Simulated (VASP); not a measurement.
VASP runs on Fe (bcc) share one base input (PBE GGA, plane waves, VASP's PBE PAW potentials (set 64)) and change the settings named in each case.

**INCAR**
```
SYSTEM = Fe
PREC = Accurate; ENCUT = 400; LREAL = .FALSE.
LASPH = .TRUE.
EDIFF = 1E-6; NELM = 100; ALGO = Normal
LMAXMIX = 4
ISMEAR = 1; SIGMA = 0.1
GGA = PE
ISPIN = 2; MAGMOM = 2.5
ISIF = 2
LWAVE = .FALSE.; LCHARG = .FALSE.; LORBIT = 10
```

### KPOINTS
```
kpoints
0
Gamma
 16 16 16
```

POSCAR:
```
Fe
1
   -1.4710440000     1.4414660000     1.4702820000
    1.4710440000    -1.4414660000     1.4702820000
    1.4710440000     1.4414660000    -1.4702820000
Fe
1
Direct
  0.0000000000   0.0000000000   0.0000000000
```

POTCAR, in this order: Fe (PBE.64 set). Program: vasp_std.

| change | E(σ→0) (eV/atom) | pressure (GPa) | moment (μB) | −TS (eV) |
|---|---|---|---|---|
| base run | -8.1869 | -13.25 | 2.41 | -0.0004 |
| ISPIN = 1, the spin start removed | -7.5334 | -31.77 | - | -0.0002 |
| MAGMOM = 0 | -7.5334 | -31.79 | 0.00 | -0.0002 |
| MAGMOM = 0.5 | -8.1869 | -13.11 | 2.41 | -0.0004 |
| MAGMOM = 4.5 | -8.1869 | -13.06 | 2.41 | -0.0004 |
| NUPDOWN = 0 | -7.5334 | -31.75 | 0.00 | -0.0002 |
| NUPDOWN = 1 | -7.7844 | -27.87 | 1.00 | 0.0007 |
| NUPDOWN = 2 | -8.1424 | -19.82 | 2.00 | -0.0006 |

Left out are runs that ran out of time, are held back, or changed the cell or the kind of run, fixed moments of cells without a moment, rows past the twelfth, gaps on odd meshes, pressures of charged cells and columns that move by less than the noise.

The compound is Fe in the bcc structure. The cell was not relaxed at this level, it is distorted from the ideal structure.
